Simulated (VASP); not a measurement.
Given:

```
CELL_PARAMETERS angstrom
      0.00000     3.20350     3.21951
      3.21951     0.00000     3.21951
      3.21951     3.20350     0.00000
ATOMIC_POSITIONS crystal
  Mg 0.25000 0.25000 0.25000
  Mg 0.75000 0.75000 0.75000
  Ge 0.00000 0.00000 0.00000
```

All values below come from PBE GGA, VASP's PBE PAW potentials (set 64) (plane waves; VASP). Settings: 480 eV cut-off, 6×6×6 Γ-centred mesh, Gaussian smearing of 0.050 eV, potentials Mg Ge_d.

Task: What does the run give for the energy per atom (σ→0)?

Result: 
* **energy per atom (σ→0)**: -2.778 eV/atom

The absolute energy has meaning only against runs of the same code, potentials and settings.

The compound is Mg2Ge in the antifluorite structure. This cell was strained or had an atom moved on purpose.
